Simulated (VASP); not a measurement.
Computed with PBEsol GGA, VASP's PBE PAW potentials (set 64) (plane waves; VASP).

The input files of a VASP run:

### POSCAR
```
BBi
1
    3.1317560659     0.0000000000     0.0000000000
    0.0000000000     3.1317560659     0.0000000000
    0.0000000000    -0.0000000000     3.1317560659
B Bi
1 1
Direct
  0.0000000000   0.0000000000   0.0000000000
  0.5000000000   0.5000000000   0.5000000000
```

KPOINTS:
```
Automatic mesh
0
Gamma
12 12 12
0 0 0
```

INCAR:
```
! general
SYSTEM =BBi
PREC   =Accurate
ENCUT  =620
LREAL  =.FALSE.
LASPH  =.TRUE.   ! aspherical one-centre terms

! electronic loop
EDIFF  =1E-6   ! SCF stop (eV)
NELM   =100
ALGO   =Normal   ! blocked Davidson
LMAXMIX=4   ! l cut-off of mixed one-centre charges

! smearing
ISMEAR =1   ! Methfessel-Paxton
SIGMA  =0.1   ! width (eV)

! functional
GGA    =PS   ! PBEsol

! ions
IBRION =2
NSW    =40
ISIF   =3   ! ions, shape and volume
EDIFFG =-0.02   ! ionic stop
PSTRESS=300   ! kbar

! output
LWAVE  =.FALSE.
LCHARG =.FALSE.
```

POTCAR, in this order: B Bi_d (PBE.64 set). Program: vasp_std.

Output of the run:

### OSZICAR
```
       N       E                     dE             d eps       ncg     rms          rms(c)
DAV:   1     0.134056351601E+03    0.13406E+03   -0.11374E+04  2194   0.200E+03
DAV:   2    -0.416526356565E+00   -0.13447E+03   -0.13144E+03  2299   0.417E+02
DAV:   3    -0.808725224463E+01   -0.76707E+01   -0.74896E+01  2724   0.972E+01
DAV:   4    -0.825826258485E+01   -0.17101E+00   -0.17077E+00  2533   0.148E+01
DAV:   5    -0.826385289260E+01   -0.55903E-02   -0.55901E-02  2853   0.252E+00    0.222E+00
DAV:   6    -0.798463263467E+01    0.27922E+00   -0.61511E-01  2994   0.818E+00    0.718E-01
DAV:   7    -0.797520451814E+01    0.94281E-02   -0.68283E-02  2540   0.180E+00    0.356E-01
DAV:   8    -0.797192869954E+01    0.32758E-02   -0.30412E-03  2369   0.772E-01    0.361E-02
DAV:   9    -0.797188728351E+01    0.41416E-04   -0.13791E-04  2736   0.139E-01    0.198E-02
DAV:  10    -0.797188210533E+01    0.51782E-05   -0.40117E-05  2721   0.893E-02    0.585E-03
DAV:  11    -0.797188166559E+01    0.43974E-06   -0.40585E-06  2227   0.315E-02
   1 F= -.22204700E+01 E0= -.22208347E+01  d E =-.222047E+01
       N       E                     dE             d eps       ncg     rms          rms(c)
DAV:   1    -0.109534815446E+02   -0.29816E+01   -0.89973E+01  2599   0.169E+02    0.108E+01
DAV:   2    -0.759029572831E+01    0.33632E+01   -0.67376E+00  2649   0.702E+01    0.409E+00
DAV:   3    -0.708345597372E+01    0.50684E+00   -0.17086E+00  3095   0.289E+01    0.467E-01
DAV:   4    -0.708863150073E+01   -0.51755E-02   -0.61793E-02  2620   0.312E+00    0.264E-01
DAV:   5    -0.709582319184E+01   -0.71917E-02   -0.14592E-02  2573   0.163E+00    0.593E-02
DAV:   6    -0.709579778124E+01    0.25411E-04   -0.51920E-04  2430   0.257E-01    0.317E-02
DAV:   7    -0.709579182932E+01    0.59519E-05   -0.17329E-04  2309   0.116E-01    0.430E-03
DAV:   8    -0.709579444432E+01   -0.26150E-05   -0.48968E-06  2344   0.266E-02    0.130E-03
DAV:   9    -0.709579488605E+01   -0.44173E-06   -0.40560E-07  1312   0.608E-03
   2 F= -.21126593E+01 E0= -.21127073E+01  d E =0.107811E+00
       N       E                     dE             d eps       ncg     rms          rms(c)
DAV:   1    -0.915195759979E+01   -0.20562E+01   -0.43108E+01  2659   0.152E+02    0.629E+00
DAV:   2    -0.795628493576E+01    0.11957E+01   -0.24295E+00  2654   0.326E+01    0.263E+00
DAV:   3    -0.773163790746E+01    0.22465E+00   -0.10529E+00  3383   0.192E+01    0.307E-01
DAV:   4    -0.773166642470E+01   -0.28517E-04   -0.25253E-02  2399   0.197E+00    0.154E-01
DAV:   5    -0.773252884183E+01   -0.86242E-03   -0.54862E-03  3017   0.148E+00    0.126E-01
DAV:   6    -0.773236914678E+01    0.15970E-03   -0.11179E-03  2646   0.590E-01    0.170E-02
DAV:   7    -0.773236385220E+01    0.52946E-05   -0.46818E-05  2307   0.651E-02    0.101E-02
DAV:   8    -0.773236633903E+01   -0.24868E-05   -0.73204E-06  2667   0.227E-02    0.296E-03
DAV:   9    -0.773236621360E+01    0.12543E-06   -0.70740E-07  1202   0.128E-02
   3 F= -.22732022E+01 E0= -.22736397E+01  d E =-.527322E-01
       N       E                     dE             d eps       ncg     rms          rms(c)
DAV:   1    -0.772500441768E+01    0.73619E-02   -0.98997E-03  2634   0.205E+00    0.101E-01
DAV:   2    -0.772469750002E+01    0.30692E-03   -0.58418E-04  2654   0.530E-01    0.410E-02
DAV:   3    -0.772464397965E+01    0.53520E-04   -0.22475E-04  3249   0.298E-01    0.406E-03
DAV:   4    -0.772464501275E+01   -0.10331E-05   -0.50288E-06  2254   0.245E-02    0.239E-03
DAV:   5    -0.772464619056E+01   -0.11778E-05   -0.12091E-06  1445   0.183E-02    0.119E-03
DAV:   6    -0.772464625133E+01   -0.60764E-07   -0.25981E-07  1132   0.885E-03
   4 F= -.22732477E+01 E0= -.22736814E+01  d E =-.527777E-01
```

**OUTCAR**
```
------------------------ aborting loop because EDIFF is reached ----------------------------------------
  FORCE on cell =-STRESS in cart. coord.  units (eV):
  Direction    XX          YY          ZZ          XY          YZ          ZX
  --------------------------------------------------------------------------------------
  Total        5.4474339      5.4474339      5.4474339      0.0000000     -0.0000000      0.0000000
  in kB      299.7818219    299.7818219    299.7818219      0.0000000     -0.0000000      0.0000000
  external PRESSURE =      -0.2181781 kB  Pullay stress =     300.0000000 kB
  volume of cell :       29.11
      direct lattice vectors                 reciprocal lattice vectors
     3.076326450 -0.000000000  0.000000000     0.325063031  0.000000000  0.000000000
    -0.000000000  3.076326450 -0.000000000     0.000000000  0.325063031  0.000000000
     0.000000000 -0.000000000  3.076326450    -0.000000000  0.000000000  0.325063031
 POSITION                                       TOTAL-FORCE (eV/Angst)
 -----------------------------------------------------------------------------------
      0.00000      0.00000      0.00000         0.000000      0.000000      0.000000
      1.53816      1.53816      1.53816        -0.000000     -0.000000      0.000000
 -----------------------------------------------------------------------------------
    total drift:                                0.000000      0.000000      0.000000
  FREE ENERGIE OF THE ION-ELECTRON SYSTEM (eV)
  ---------------------------------------------------
  free  energy   TOTEN  =        -7.7246462513 eV

  energy  without entropy=       -7.7259473427  energy(sigma->0) =       -7.72507995
  enthalpy is  TOTEN    =        -2.2732477425 eV   P V=        5.4513985088

 reached required accuracy - stopping structural energy minimisation
```
(Selected blocks of OUTCAR.)

**CONTCAR**
```
BBi
   1.00000000000000
     3.0763264503139132   -0.0000000000000000    0.0000000000000000
    -0.0000000000000000    3.0763264503139132   -0.0000000000000000
     0.0000000000000000   -0.0000000000000000    3.0763264503139132
  B               Bi
     1     1
Direct
     0.0000000000000000    0.0000000000000000    0.0000000000000000
     0.5000000000000000    0.5000000000000000    0.5000000000000000
```

### OUTCAR
```
 val. band max:       11.2608578474   @ k =   0.2500   0.2500   0.0833

 cond. band min:      11.3892615260   @ k =   0.2500   0.0000   0.0000


 Fermi energy:        11.3593179693

 k-point     1 :       0.0000    0.0000    0.0000
  band No.  band energies     occupation
      1     -12.1743      2.00000
      2     -12.1743      2.00000
      3     -11.5841      2.00000
      4     -11.5841      2.00000
      5     -11.5841      2.00000
      6      -5.0457      2.00000
      7      10.2618      2.00000
      8      10.2618      2.00000
      9      10.2618      2.00000
     10      10.6254      2.00000
     11      17.4516      0.00000
     12      17.4516      0.00000
     13      21.8536      0.00000

 k-point     2 :       0.0833    0.0000    0.0000
  band No.  band energies     occupation
      1     -12.1721      2.00000
      2     -12.1447      2.00000
      3     -11.5956      2.00000
      4     -11.5956      2.00000
      5     -11.5831      2.00000
      6      -4.9324      2.00000
      7       8.8206      2.00000
      8      10.3914      2.00000
      9      10.3914      2.00000
     10      11.5834     -0.00680
     11      17.5039      0.00000
     12      17.9515      0.00000
     13      21.5236      0.00000

 k-point     3 :       0.1667    0.0000    0.0000
  band No.  band energies     occupation
      1     -12.1663      2.00000
      2     -12.0641      2.00000
      3     -11.6269      2.00000
      4     -11.6269      2.00000
      5     -11.5803      2.00000
      6      -4.5919      2.00000
      7       6.9587      2.00000
      8      10.7738      2.00000
      9      10.7738      2.00000
     10      12.2800     -0.00000
     11      17.6595      0.00000
     12      18.6458      0.00000
     13      20.5872      0.00000

 k-point     4 :       0.2500    0.0000    0.0000
  band No.  band energies     occupation
      1     -12.1583      2.00000
      2     -11.9549      2.00000
      3     -11.6693      2.00000
...
```

Energy and stress use the plane-wave basis of the starting cell. Unless said otherwise, spin-orbit coupling is left out, though it shifts the bands of the heavy elements here.

The structure was generated: BBi was put into the CsCl type type (Pm-3m), which need not be its known phase. This run relaxes it under an external pressure of 30 GPa. Symmetry was kept, so distortions that lower it aren't found. VASP warned during the run that the highest band is occupied at some k-points, but in the final occupations printed above it is empty. The crystal is a metal here: band 10 is full at Γ and empty at other k-points, so the printed band edges don't mark a gap.
